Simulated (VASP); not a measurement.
Method: LDA (Ceperley-Alder, Perdew-Zunger), VASP's LDA PAW potentials (set 64) (plane waves; VASP 6.6.1).

VASP ran on this input.

**INCAR**
```
! general
SYSTEM   =  Se
PREC     =  Accurate
ENCUT    =  500   ! plane-wave cut-off (eV)
LREAL    =  F
LASPH    =  T

! electronic loop
EDIFF    =  1E-6   ! SCF stop (eV)
NELM     =  100   ! most electronic steps
ALGO     =  Normal
LMAXMIX  =  4   ! l cut-off of mixed one-centre charges

! smearing
ISMEAR   =  1
SIGMA    =  0.1   ! width (eV)

! ions
IBRION   =  2   ! conjugate gradients
NSW      =  40   ! most ionic steps
ISIF     =  3   ! ions, shape and volume
EDIFFG   =  -0.02   ! ionic stop
PSTRESS  =  300   ! kbar

! output
LWAVE    =  F
LCHARG   =  F
```

File POSCAR:
```
Se
1
    1.5985085004    -2.7686969796    -0.0000000000
    1.5985085004     2.7686969796     0.0000000000
    0.0000000000    -0.0000000000     5.4875077539
Se
3
Direct
  0.0000000003   0.3302955731   0.6666670000
  0.6697044266   0.6697044266   1.0000000000
  0.3302955731   0.0000000003   0.3333330000
```

KPOINTS:
```
Automatic mesh
0
Gamma
11 11 6
0 0 0
```

POTCAR, in this order: Se (LDA.64 set). Program: vasp_std.

Output of the run:

File OUTCAR:
```
 ion  position               nearest neighbor table
   1  0.000  0.330  0.667-   2 2.59   3 2.59   2 2.60   2 2.60   3 2.60   3 2.60
   2  0.670  0.670  0.000-   3 2.59   1 2.59   1 2.60   3 2.60   3 2.60   1 2.60
   3  0.330  0.000  0.333-   2 2.59   1 2.59   2 2.60   2 2.60   1 2.60   1 2.60
  LATTYP: Found a hexagonal cell.
 ALAT       =     3.1970161699
 C/A-ratio  =     1.7164466685
 Subroutine PRICEL returns:
 Original cell was already a primitive cell.
 Subroutine GETGRP returns: Found  6 space group operations
The static configuration has the point symmetry C_2 .
 The point group associated with its full space group is D_3 .
The dynamic configuration has the point symmetry C_2 .
 Subroutine INISYM returns: Found  6 space group operations
 Subroutine IBZKPT returns following result:
 Found     84 irreducible k-points:

 Following reciprocal coordinates:
            Coordinates               Weight
  0.000000  0.000000  0.000000      1.000000
  0.090909  0.000000  0.000000      6.000000
  0.181818  0.000000  0.000000      6.000000
  0.272727  0.000000  0.000000      6.000000
  0.363636  0.000000  0.000000      6.000000
  0.454545  0.000000  0.000000      6.000000
  0.090909  0.090909  0.000000      6.000000
  0.181818  0.090909  0.000000     12.000000
  0.272727  0.090909  0.000000     12.000000
  0.363636  0.090909  0.000000     12.000000
  0.454545  0.090909  0.000000      6.000000
  0.181818  0.181818  0.000000      6.000000
  0.272727  0.181818  0.000000     12.000000
  0.363636  0.181818  0.000000     12.000000
  0.272727  0.272727  0.000000      6.000000
  0.363636  0.272727  0.000000      6.000000
  0.000000  0.000000  0.166667      2.000000
  0.090909  0.000000  0.166667      6.000000
  0.000000  0.090909  0.166667      6.000000
  0.181818  0.000000  0.166667      6.000000
  0.000000  0.181818  0.166667      6.000000
  0.272727  0.000000  0.166667      6.000000
  0.000000  0.272727  0.166667      6.000000
  0.363636  0.000000  0.166667      6.000000
  0.000000  0.363636  0.166667      6.000000
  0.454545  0.000000  0.166667      6.000000
  0.000000  0.454545  0.166667      6.000000
  0.090909  0.090909  0.166667     12.000000
  0.181818  0.090909  0.166667     12.000000
 -0.090909  0.272727  0.166667     12.000000
  0.272727  0.090909  0.166667     12.000000
 -0.090909  0.363636  0.166667     12.000000
  0.363636  0.090909  0.166667     12.000000
 -0.090909  0.454545  0.166667     12.000000
  0.454545  0.090909  0.166667     12.000000
  0.181818  0.181818  0.166667     12.000000
  0.272727  0.181818  0.166667     12.000000
 -0.181818  0.454545  0.166667     12.000000
  0.363636  0.181818  0.166667     12.000000
 -0.181818 -0.454545  0.166667     12.000000
   k-points           NKPTS =     84   k-points in BZ     NKDIM =     84   number of bands    NBANDS=     13
   number of dos      NEDOS =    301   number of ions     NIONS =      3
   total plane-waves  NPLWV =  23040
   dimension x,y,z NGX =    24 NGY =   24 NGZ =   40
   dimension x,y,z NGXF=    48 NGYF=   48 NGZF=   80
   ions per type =               3
   PREC   = accura    normal or accurate (medium, high low for compatibility)
   ISTART =      0    job   : 0-new  1-cont  2-samecut
   ICHARG =      2    charge: 1-file 2-atom 10-const
   ISPIN  =      1    spin polarized calculation?
   LNONCOLLINEAR =      F non collinear calculations
   LSORBIT =      F    spin-orbit coupling
   INIWAV =      1    electr: 0-lowe 1-rand  2-diag
   ENCUT  =  500.0 eV  36.75 Ry    6.06 a.u.   5.83  5.83 10.00*2*pi/ulx,y,z
   NELM   =    100;   NELMIN=  2; NELMDL= -5     # of ELM steps
   EDIFF  = 0.1E-05   stopping-criterion for ELM
...
```

OSZICAR:
```
       N       E                     dE             d eps       ncg     rms          rms(c)
DAV:   1     0.820180459892E+02    0.82018E+02   -0.79773E+03  2184   0.119E+03
DAV:   2    -0.632595600212E+01   -0.88344E+02   -0.84891E+02  2999   0.191E+02
DAV:   3    -0.109161439090E+02   -0.45902E+01   -0.45404E+01  2669   0.481E+01
DAV:   4    -0.109504438546E+02   -0.34300E-01   -0.34272E-01  2404   0.469E+00
DAV:   5    -0.109506650263E+02   -0.22117E-03   -0.22114E-03  2599   0.324E-01    0.110E+01
DAV:   6    -0.109334583458E+02    0.17207E-01   -0.39386E-03  2369   0.444E-01    0.666E+00
DAV:   7    -0.109250118907E+02    0.84465E-02   -0.70413E-03  2294   0.617E-01    0.702E-02
DAV:   8    -0.109249493552E+02    0.62535E-04   -0.16211E-04  2514   0.942E-02    0.271E-02
DAV:   9    -0.109249466705E+02    0.26847E-05   -0.26824E-05  2464   0.320E-02    0.124E-02
DAV:  10    -0.109249464465E+02    0.22403E-06   -0.10323E-06  1402   0.747E-03
   1 F= -.18298734E+01 E0= -.18295492E+01  d E =-.182987E+01
       N       E                     dE             d eps       ncg     rms          rms(c)
DAV:   1    -0.109634693475E+02   -0.38523E-01   -0.41298E-02  2204   0.128E+00    0.161E-01
DAV:   2    -0.109628029734E+02    0.66637E-03   -0.11995E-03  2269   0.252E-01    0.872E-02
DAV:   3    -0.109625149340E+02    0.28804E-03   -0.72267E-04  2329   0.163E-01    0.225E-02
DAV:   4    -0.109625148274E+02    0.10654E-06   -0.11977E-05  2509   0.264E-02    0.122E-02
DAV:   5    -0.109625143539E+02    0.47352E-06   -0.24815E-07  1307   0.466E-03
   2 F= -.18304836E+01 E0= -.18300372E+01  d E =-.610215E-03
       N       E                     dE             d eps       ncg     rms          rms(c)
DAV:   1    -0.109856553817E+02   -0.23141E-01   -0.15553E-02  2214   0.784E-01    0.977E-02
DAV:   2    -0.109854048207E+02    0.25056E-03   -0.45064E-04  2249   0.154E-01    0.525E-02
DAV:   3    -0.109852967728E+02    0.10805E-03   -0.27037E-04  2334   0.997E-02    0.136E-02
DAV:   4    -0.109852967387E+02    0.34084E-07   -0.44512E-06  2514   0.161E-02
   3 F= -.18305678E+01 E0= -.18300837E+01  d E =-.694449E-03
       N       E                     dE             d eps       ncg     rms          rms(c)
DAV:   1    -0.109883108827E+02   -0.30141E-02   -0.20226E-03  2209   0.284E-01    0.287E-02
DAV:   2    -0.109882989754E+02    0.11907E-04   -0.54737E-05  2344   0.534E-02    0.142E-02
DAV:   3    -0.109882922294E+02    0.67460E-05   -0.11366E-05  2509   0.211E-02    0.326E-03
DAV:   4    -0.109882921711E+02    0.58272E-07   -0.44959E-07  1232   0.483E-03
   4 F= -.18307808E+01 E0= -.18302908E+01  d E =-.212962E-03
       N       E                     dE             d eps       ncg     rms          rms(c)
DAV:   1    -0.109974764880E+02   -0.91843E-02   -0.18295E-02  2194   0.855E-01    0.877E-02
DAV:   2    -0.109973692132E+02    0.10727E-03   -0.49458E-04  2319   0.160E-01    0.428E-02
DAV:   3    -0.109973082253E+02    0.60988E-04   -0.10233E-04  2499   0.633E-02    0.974E-03
DAV:   4    -0.109973076794E+02    0.54595E-06   -0.44278E-06  2389   0.146E-02
   5 F= -.18314904E+01 E0= -.18310031E+01  d E =-.922581E-03
       N       E                     dE             d eps       ncg     rms          rms(c)
DAV:   1    -0.110164238407E+02   -0.19116E-01   -0.73071E-02  2189   0.171E+00    0.180E-01
DAV:   2    -0.110159948119E+02    0.42903E-03   -0.19762E-03  2314   0.321E-01    0.865E-02
DAV:   3    -0.110157510899E+02    0.24372E-03   -0.40744E-04  2504   0.126E-01    0.198E-02
DAV:   4    -0.110157487581E+02    0.23318E-05   -0.17903E-05  2434   0.292E-02    0.111E-02
DAV:   5    -0.110157485041E+02    0.25403E-06   -0.92149E-07  1247   0.658E-03
   6 F= -.18335070E+01 E0= -.18330181E+01  d E =-.293918E-02
       N       E                     dE             d eps       ncg     rms          rms(c)
DAV:   1    -0.110574117344E+02   -0.41663E-01   -0.29049E-01  2184   0.340E+00    0.352E-01
DAV:   2    -0.110558421734E+02    0.15696E-02   -0.78415E-03  2304   0.638E-01    0.168E-01
DAV:   3    -0.110549239280E+02    0.91825E-03   -0.15101E-03  2514   0.243E-01    0.395E-02
DAV:   4    -0.110549128894E+02    0.11039E-04   -0.70381E-05  2439   0.576E-02    0.215E-02
DAV:   5    -0.110549119089E+02    0.98054E-06   -0.39276E-06  2309   0.133E-02
   7 F= -.18405780E+01 E0= -.18406036E+01  d E =-.100102E-01
       N       E                     dE             d eps       ncg     rms          rms(c)
DAV:   1    -0.111314818676E+02   -0.76569E-01   -0.11554E+00  2184   0.675E+00    0.677E-01
DAV:   2    -0.111262223986E+02    0.52595E-02   -0.30605E-02  2329   0.126E+00    0.325E-01
DAV:   3    -0.111229324533E+02    0.32899E-02   -0.51236E-03  2499   0.449E-01    0.787E-02
DAV:   4    -0.111228749848E+02    0.57468E-04   -0.28732E-04  2479   0.115E-01    0.406E-02
DAV:   5    -0.111228718230E+02    0.31618E-05   -0.15864E-05  2379   0.267E-02    0.503E-03
DAV:   6    -0.111228716247E+02    0.19831E-06   -0.48093E-07  1357   0.485E-03
   8 F= -.18474238E+01 E0= -.18476913E+01  d E =-.168560E-01
       N       E                     dE             d eps       ncg     rms          rms(c)
DAV:   1    -0.111139997120E+02    0.88721E-02   -0.28612E-02  2189   0.106E+00    0.104E-01
DAV:   2    -0.111138745075E+02    0.12520E-03   -0.76605E-04  2324   0.198E-01    0.507E-02
DAV:   3    -0.111137966711E+02    0.77836E-04   -0.11969E-04  2524   0.692E-02    0.120E-02
DAV:   4    -0.111137954383E+02    0.12327E-05   -0.66352E-06  2444   0.177E-02    0.605E-03
DAV:   5    -0.111137953558E+02    0.82508E-07   -0.33888E-07  1167   0.397E-03
   9 F= -.18476541E+01 E0= -.18480794E+01  d E =-.170862E-01
       N       E                     dE             d eps       ncg     rms          rms(c)
DAV:   1    -0.110649243115E+02    0.48871E-01   -0.31127E-02  2184   0.114E+00    0.213E-01
DAV:   2    -0.110641328141E+02    0.79150E-03   -0.99925E-04  2254   0.226E-01    0.109E-01
DAV:   3    -0.110638088816E+02    0.32393E-03   -0.80955E-04  2189   0.172E-01    0.279E-02
DAV:   4    -0.110638081416E+02    0.74002E-06   -0.10092E-05  2439   0.238E-02    0.164E-02
DAV:   5    -0.110638073325E+02    0.80911E-06   -0.34469E-07  1187   0.529E-03
  10 F= -.18479400E+01 E0= -.18483301E+01  d E =-.285875E-03
       N       E                     dE             d eps       ncg     rms          rms(c)
DAV:   1    -0.110813910353E+02   -0.17583E-01   -0.37238E-03  2184   0.392E-01    0.732E-02
DAV:   2    -0.110812965081E+02    0.94527E-04   -0.11955E-04  2254   0.782E-02    0.376E-02
DAV:   3    -0.110812578289E+02    0.38679E-04   -0.96761E-05  2189   0.593E-02    0.974E-03
DAV:   4    -0.110812577372E+02    0.91676E-07   -0.11538E-06  1535   0.821E-03
  11 F= -.18480491E+01 E0= -.18484518E+01  d E =-.394967E-03
```

File OUTCAR:
```
------------------------ aborting loop because EDIFF is reached ----------------------------------------
  FORCE on cell =-STRESS in cart. coord.  units (eV):
  Direction    XX          YY          ZZ          XY          YZ          ZX
  --------------------------------------------------------------------------------------
  Total        9.2346952      9.2346598      9.2287360      0.0000000      0.0000000      0.0000000
  in kB      300.0482995    300.0471482    299.8546760      0.0000000      0.0000000      0.0000000
  external PRESSURE =      -0.0166254 kB  Pullay stress =     300.0000000 kB
  volume of cell :       49.31
      direct lattice vectors                 reciprocal lattice vectors
     1.635045058 -2.831975679 -0.000000000     0.305801970 -0.176555189  0.000000000
     1.635045058  2.831975679  0.000000000     0.305801970  0.176555189 -0.000000000
    -0.000000000  0.000000000  5.324670510    -0.000000000 -0.000000000  0.187805048
 POSITION                                       TOTAL-FORCE (eV/Angst)
 -----------------------------------------------------------------------------------
      2.18105     -1.88627      3.54978        -0.001483     -0.002569     -0.000000
      2.17808      0.00000      0.00000         0.002966      0.000000      0.000000
      2.18105      1.88627      1.77489        -0.001483      0.002569      0.000000
 -----------------------------------------------------------------------------------
    total drift:                               -0.000199     -0.000398      0.000013
  FREE ENERGIE OF THE ION-ELECTRON SYSTEM (eV)
  ---------------------------------------------------
  free  energy   TOTEN  =       -11.0812577372 eV

  energy  without entropy=      -11.0824661071  energy(sigma->0) =      -11.08166053
  enthalpy is  TOTEN    =        -1.8480490501 eV   P V=        9.2332086871

 reached required accuracy - stopping structural energy minimisation
```
(Selected blocks of OUTCAR.)

**CONTCAR**
```
Se
   1.00000000000000
     1.6350450578698084   -2.8319756793872495   -0.0000000000000000
     1.6350450578698084    2.8319756793872495    0.0000000000000001
    -0.0000000000000000    0.0000000000000004    5.3246705104419254
  Se
     3
Direct
     0.9999999995090081    0.3339391524510691    0.6666669999999968
     0.6660608480399229    0.6660608480399229    0.0000000000000000
     0.3339391524510691    0.9999999995090081    0.3333330000000032
```

The cell is Se with the symmetry of its trigonal chain phase, but the separate chains are gone: in the starting cell each atom has six neighbours at 2.59 to 2.60 Å, and the relaxed positions stay close to that arrangement. The structure is hypothetical at this pressure, where real selenium has left the trigonal chain phase. This run relaxes it under an external pressure of 30 GPa. Symmetry was kept, so distortions that lower it aren't found.
